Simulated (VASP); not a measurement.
# SrCoWO6 (a cell with a defect) in VASP: single point with PBE+U

Aim: the single point of SrCoWO6 (a cell with a defect) with PBE+U.

Everything below comes from runs of VASP 6.6.1. Logs are shortened: lines on timing, memory, paths and dates and some standing lists are left out, and cuts for length are marked.

### Step 1. The crystal as given

The cell holds a defect, 9 atoms: a = 5.537 Å, b = 5.655 Å, c = 5.451 Å, α = 60.29°, β = 61.17°, γ = 58.73°.

The cell was built by a generator and needn't be a form met in nature.

### Step 2. Single point, PBE+U

Contents of INCAR:

```
PREC = Accurate ; ENCUT = 520
EDIFF = 1E-6 ; ISMEAR = -1
SIGMA = 0.1 ; LREAL = F
LASPH = T ; NELM = 150
ALGO = Normal ; ISIF = 2
LWAVE = F ; LCHARG = F
LMAXMIX = 4 ; LDAU = T
LDAUTYPE = 2 ; LDAUL = 2 -1 -1 2
LDAUU = 3 0 0 2.41 ; LDAUJ = 0 0 0 0
LDAUPRINT = 1 ; GGA = PE
NBANDS = 44
```

Contents of KPOINTS:

```
Automatic mesh
0
Gamma
  4 4 4
  0.5 0.5 0.5
```

Contents of POSCAR:

```
SrCoWO6
1.0
    0.0090230000      3.8057250000      4.0218000000
    3.9363620000     -0.0284730000      4.0592960000
    3.9005040000      3.8073630000      0.0073840000
W Sr O Co
1 1 6 1
Direct
    0.9923350000      0.9992910000      0.9972570000
    0.2523670000      0.2458630000      0.2601220000
    0.7650480000      0.2376590000      0.2441860000
    0.2464430000      0.7750070000      0.2445630000
    0.2489780000      0.7592850000      0.7492410000
    0.7253480000      0.2889770000      0.7287070000
    0.2366620000      0.2318530000      0.7640790000
    0.7559600000      0.7589110000      0.2474620000
    0.5147040000      0.5032990000      0.4770310000
```

Potentials or basis: VASP PAW PBE potentials, release 64 (W_sv, Sr_sv, O, Co).

Started as:

```bash
cat potpaw_PBE.64/W_sv/POTCAR potpaw_PBE.64/Sr_sv/POTCAR potpaw_PBE.64/O/POTCAR potpaw_PBE.64/Co/POTCAR > POTCAR
mpirun -np 1 vasp_std > vasp.out
```

OUTCAR:

```text
PREC = Accurate
   ENCUT = 520
   EDIFF = 1E-6
   ISMEAR = -1
   LREAL = F
   LASPH = T
   NELM = 150
   ISIF = 2
   GGA = PE

 ion  position               nearest neighbor table
   1  0.992  0.999  0.997-   3 1.90   5 1.91   4 1.92   7 1.93   8 1.93   6 2.05   2 3.33   2 3.34
                             2 3.44   2 3.48
   2  0.252  0.246  0.260-   7 2.67   8 2.72   5 2.72   4 2.72   3 2.77   8 2.77   3 2.77   7 2.79
                             6 2.79   6 2.82   5 2.86   4 2.93   9 3.33   1 3.33   1 3.34   9 3.34
   3  0.765  0.238  0.244-   1 1.90   9 1.95   2 2.77   2 2.77
   4  0.246  0.775  0.245-   1 1.92   9 1.92   2 2.72   2 2.93
   5  0.249  0.759  0.749-   1 1.91   9 2.07   2 2.72   2 2.86
   6  0.725  0.289  0.729-   9 1.77   1 2.05   2 2.79   2 2.82
   7  0.237  0.232  0.764-   1 1.93   9 2.22   2 2.67   2 2.79
   8  0.756  0.759  0.247-   1 1.93   9 2.01   2 2.72   2 2.77
   9  0.515  0.503  0.477-   6 1.77   4 1.92   3 1.95   8 2.01   5 2.07   7 2.22   2 3.33   2 3.34
                             2 3.40   2 3.54

  LATTYP: Found a triclinic cell.
 ALAT       =     5.6545238988
 B/A-ratio  =     1.4278643148
 C/A-ratio  =     0.9639517022
 COS(alpha) =     0.0027274715
 COS(beta)  =     0.4956146821
 COS(gamma) =     0.7217570723

  Lattice vectors:

 A1 = (  -3.9363620000,   0.0284730000,  -4.0592960000)
 A2 = (  -0.0448810000,   0.0301110000,  -8.0737120000)
 A3 = (  -3.9005040000,  -3.8073630000,  -0.0073840000)

Analysis of symmetry for initial positions (statically):
=====================================================================
 Subroutine PRICEL returns:
 Original cell was already a primitive cell.

 Routine SETGRP: Setting up the symmetry group for a
 triclinic supercell.

 Subroutine GETGRP returns: Found  1 space group operations
 (whereof  1 operations were pure point group operations)
 out of a pool of  2 trial point group operations.

The static configuration has the point symmetry C_1 .

Analysis of symmetry for dynamics (positions and initial velocities):
[... 220 lines left out ...]
 occupancies and eigenvectors

  o =  0.3446  v =  0.0041 -0.0062  0.9201  0.0093 -0.3914  0.0000  0.0000  0.0000  0.0000  0.0000      0.0000  0.0000  0.0000  0.0000  0.0000  0.0000  0.0000  0.0000  0.0000  0.0000
  o =  0.3446  v =  0.0000  0.0000  0.0000  0.0000  0.0000  0.0041 -0.0062  0.9201  0.0093 -0.3914      0.0000  0.0000  0.0000  0.0000  0.0000  0.0000  0.0000  0.0000  0.0000  0.0000
  o =  0.4186  v = -0.0237  0.0116  0.3913  0.0119  0.9198  0.0000  0.0000  0.0000  0.0000  0.0000      0.0000  0.0000  0.0000  0.0000  0.0000  0.0000  0.0000  0.0000  0.0000  0.0000
  o =  0.4186  v =  0.0000  0.0000  0.0000  0.0000  0.0000 -0.0237  0.0116  0.3913  0.0119  0.9198      0.0000  0.0000  0.0000  0.0000  0.0000  0.0000  0.0000  0.0000  0.0000  0.0000
  o =  0.9226  v =  0.9964 -0.0770  0.0057 -0.0254  0.0246  0.0000  0.0000  0.0000  0.0000  0.0000      0.0000  0.0000  0.0000  0.0000  0.0000  0.0000  0.0000  0.0000  0.0000  0.0000
  o =  0.9226  v =  0.0000  0.0000  0.0000  0.0000  0.0000  0.9964 -0.0770  0.0057 -0.0254  0.0246      0.0000  0.0000  0.0000  0.0000  0.0000  0.0000  0.0000  0.0000  0.0000  0.0000
  o =  0.9319  v =  0.0000  0.0000  0.0000  0.0000  0.0000 -0.0777 -0.9968 -0.0014 -0.0158  0.0113      0.0000  0.0000  0.0000  0.0000  0.0000  0.0000  0.0000  0.0000  0.0000  0.0000
  o =  0.9319  v = -0.0777 -0.9968 -0.0014 -0.0158  0.0113  0.0000  0.0000  0.0000  0.0000  0.0000      0.0000  0.0000  0.0000  0.0000  0.0000  0.0000  0.0000  0.0000  0.0000  0.0000
  o =  0.9566  v =  0.0244 -0.0178 -0.0131  0.9994 -0.0065  0.0000  0.0000  0.0000  0.0000  0.0000      0.0000  0.0000  0.0000  0.0000  0.0000  0.0000  0.0000  0.0000  0.0000  0.0000
  o =  0.9566  v =  0.0000  0.0000  0.0000  0.0000  0.0000  0.0244 -0.0178 -0.0131  0.9994 -0.0065      0.0000  0.0000  0.0000  0.0000  0.0000  0.0000  0.0000  0.0000  0.0000  0.0000

 number of electron      68.9999998 magnetization

 Free energy of the ion-electron system (eV)
  ---------------------------------------------------
  ext. energy  EPLUGINS =         0.00000000
  ---------------------------------------------------
  free energy    TOTEN  =       -62.21487995 eV

  energy without entropy =      -61.99377333  energy(sigma->0) =      -62.10432664

 E-fermi :   2.1134     XC(G=0): -10.1711

 val. band max:        2.0834633193   @ k =   0.3750  -0.1250   0.3750
 cond. band min:       2.1155498364   @ k =  -0.3750  -0.3750   0.1250
 fundamental gap:      0.0320865172
 Fermi energy:         2.1133797568

 k-point     1 :       0.1250    0.1250    0.1250
  band No.  band energies     occupation
      1     -73.3421      2.00000
      2     -37.4989      2.00000
      3     -37.4811      2.00000
      4     -37.4683      2.00000
      5     -30.6624      2.00000
      6     -15.9126      2.00000
[... 1117 lines left out ...]
     43      10.1613      0.00000
     44      10.5365      0.00000

 [... further k-points ...]

------------------------ aborting loop because EDIFF is reached ----------------------------------------

  FORCE on cell =-STRESS in cart. coord.  units (eV):
  Direction    XX          YY          ZZ          XY          YZ          ZX
  --------------------------------------------------------------------------------------
  -------------------------------------------------------------------------------------
  Total       -4.3542376     -3.1680010     -6.7274980     -0.2698877      0.3086921     -0.9975966
  in kB      -57.7844049    -42.0420445    -89.2795704     -3.5816375      4.0966040    -13.2389483
  external PRESSURE =     -63.0353399 kB  Pullay stress =       0.0000000 kB

 VOLUME and BASIS-vectors are now :
 -----------------------------------------------------------------------------
  energy-cutoff  :      520.00
  volume of cell :      120.73
      direct lattice vectors                 reciprocal lattice vectors
     0.009023000  3.805725000  4.021800000    -0.128017355  0.130906554  0.125058619
     3.936362000 -0.028473000  4.059296000     0.126600359 -0.129935340  0.122670411
     3.900504000  3.807363000  0.007384000     0.128909048  0.130827033 -0.124087438

 POSITION                                       TOTAL-FORCE (eV/Angst)
 -----------------------------------------------------------------------------------
      7.83233      7.54502      8.05475        -0.548652      0.265397      0.776080
      1.98469      1.94382      2.01492        -0.180507     -0.365118     -0.021523
      1.89486      3.83450      4.04340         1.740383     -0.662629     -0.137509
      4.00685      1.84697      4.13893        -0.574821      0.803203     -0.412637
      5.91348      3.77856      4.08903        -0.477761     -0.434505     -0.284627
      3.98639      5.52670      4.09563        -0.352552      2.270457     -0.385471
      3.89509      3.80320      1.89861        -0.099651     -0.508572      1.237941
      3.95940      3.79755      6.12279        -0.284363     -0.418813     -0.736969
      3.84647      3.76072      4.11660         0.777924     -0.949421     -0.035285
 -----------------------------------------------------------------------------------
    total drift:                                0.000387      0.000194     -0.000114

  FREE ENERGIE OF THE ION-ELECTRON SYSTEM (eV)
  ---------------------------------------------------
  free  energy   TOTEN  =       -62.2148799451 eV

  energy  without entropy=      -61.9937733330  energy(sigma->0) =      -62.10432664
```

OSZICAR:

```text
N       E                     dE             d eps       ncg     rms          rms(c)
DAV:   1     0.743571487572E+03    0.74357E+03   -0.34456E+04  2816   0.163E+03
DAV:   2     0.222264652560E+01   -0.74135E+03   -0.70050E+03  3124   0.458E+02
DAV:   3    -0.795789048833E+02   -0.81802E+02   -0.80352E+02  3644   0.158E+02
DAV:   4    -0.824009715895E+02   -0.28221E+01   -0.28050E+01  3888   0.279E+01
[... 11 lines left out ...]
DAV:  16    -0.622148907908E+02    0.36684E-03   -0.72538E-04  4064   0.389E-01    0.964E-02
DAV:  17    -0.622148822447E+02    0.85460E-05   -0.30951E-04  4088   0.190E-01    0.390E-02
DAV:  18    -0.622148817700E+02    0.47479E-06   -0.74774E-05  3984   0.729E-02    0.188E-02
DAV:  19    -0.622148804984E+02    0.12716E-05   -0.11770E-05  3868   0.232E-02    0.133E-02
DAV:  20    -0.622148799451E+02    0.55326E-06   -0.55871E-06  3032   0.283E-02
   1 F= -.62214880E+02 E0= -.62104327E+02  d E =-.221107E+00
```

Run time: 6.2 min. Hardware: 1 thread of Intel Xeon Platinum 8559C (Emerald Rapids), shared host; peak memory 0.35 GiB.

Results:

| Property | Result |
| --- | --- |
| Free energy | -62.2149 eV |
| Pressure | -6.3 GPa |
| Largest force | 2.330 eV/Å |
| Band gap on the k mesh | none (metal or under the smearing width) |

Forces on the atoms (eV/Å):
```
W   -0.549  0.265  0.776
Sr  -0.181 -0.365 -0.022
O    1.740 -0.663 -0.138
O   -0.575  0.803 -0.413
O   -0.478 -0.435 -0.285
O   -0.353  2.270 -0.385
O   -0.100 -0.509  1.238
O   -0.284 -0.419 -0.737
Co   0.778 -0.949 -0.035
```

Stress tensor (GPa, compression positive):
```
-5.78 -0.36 -1.32
-0.36 -4.20  0.41
-1.32  0.41 -8.93
```

Levels at points of the mesh, in eV from the Fermi level:
```tsv
k point	band 31	band 32	band 33	band 34	band 35	band 36	band 37	band 38	band 39	band 40
(0.12, 0.12, 0.12)	-0.91	-0.83	-0.11	0.00	0.04	0.64	1.24	3.23	3.32	3.49
```

Eigenvalues of the final occupation matrices:
```tsv
site	spin	trace	eigenvalues
site 1 d	1	1.48	0.25 0.25 0.26 0.35 0.38
site 1 d	2	1.48	0.25 0.25 0.26 0.35 0.38
site 9 d	1	3.57	0.34 0.42 0.92 0.93 0.96
site 9 d	2	3.57	0.34 0.42 0.92 0.93 0.96
```

Caveat: an odd number of electrons without spin polarisation forces a metal; a magnetic or distorted state may lie lower; the run has no spin polarisation; U without spin polarisation on a metal has little footing. Spin-orbit coupling is left out, which matters for the levels of W.
